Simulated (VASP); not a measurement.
Wanted: the native input for a VASP 6.6.1 run.

| Item | Value |
| --- | --- |
| Task | single point |
| Functional | PBEsol |
| Dispersion | D4 |
| Potentials or basis | VASP PAW PBE potentials, release 64 (O, Hf_pv, C) |
| Cutoff | 520 eV |
| k mesh | 12 × 12 × 1 |
| Occupations | gaussian, width 0.04 eV |
| Spin | no spin polarisation |
| Dipole correction | yes |
| Further INCAR settings | ALGO = Normal; EDIFF = 1e-06; NBANDS = 26 |

The structure of Hf2CO2 lies in POSCAR:

```
Hf2CO2
1.0
    3.1894747405      0.0000000000      0.0000000000
   -1.5947373702      2.7621661500      0.0000000000
    0.0000000000      0.0000000000     25.9800000000
O Hf C
2 2 1
Direct
    0.3333333333      0.6666666667      0.5290152525
    0.6666666667      0.3333333333      0.7078757690
    0.6666666667      0.3333333333      0.5654850133
    0.3333333333      0.6666666667      0.6711600175
    0.0000000000      0.0000000000      0.6183137805
```

The cell was built by a generator and needn't be a form met in nature.

One way to write it, as run:

INCAR

```
PREC = Accurate
ENCUT = 520
EDIFF = 1E-6
ISMEAR = 0
SIGMA = 0.04
LREAL = False
LASPH = True
NELM = 100
ALGO = Normal
ISIF = 2
LWAVE = False
LCHARG = False
LDIPOL = True
IDIPOL = 3
DIPOL = 0.5 0.5 0.618
GGA = PS
IVDW = 13
NBANDS = 26
```

KPOINTS

```
Automatic mesh
0
Gamma
  12 12 1
```

Potentials or basis: VASP PAW PBE potentials, release 64 (O, Hf_pv, C).

Command:

```console
$ cat potpaw_PBE.64/O/POTCAR potpaw_PBE.64/Hf_pv/POTCAR potpaw_PBE.64/C/POTCAR > POTCAR
$ mpirun -np 1 vasp_std > vasp.out
```

It gave:

The largest force is 0.184 eV/Å and the band gap on the k mesh is 0.82 eV, indirect (least direct gap 1.92 eV). The dispersion energy per atom is -0.082 eV.

Caveat: the PAW data sets were made with another functional, which shifts forces and pressure a little; spin-orbit coupling is left out, which moves the levels of the heavy elements.

Run time: 3.3 min on 1 thread of AMD EPYC 7R13 Processor (Zen 3), with other jobs on the host, peak memory 0.36 GiB.
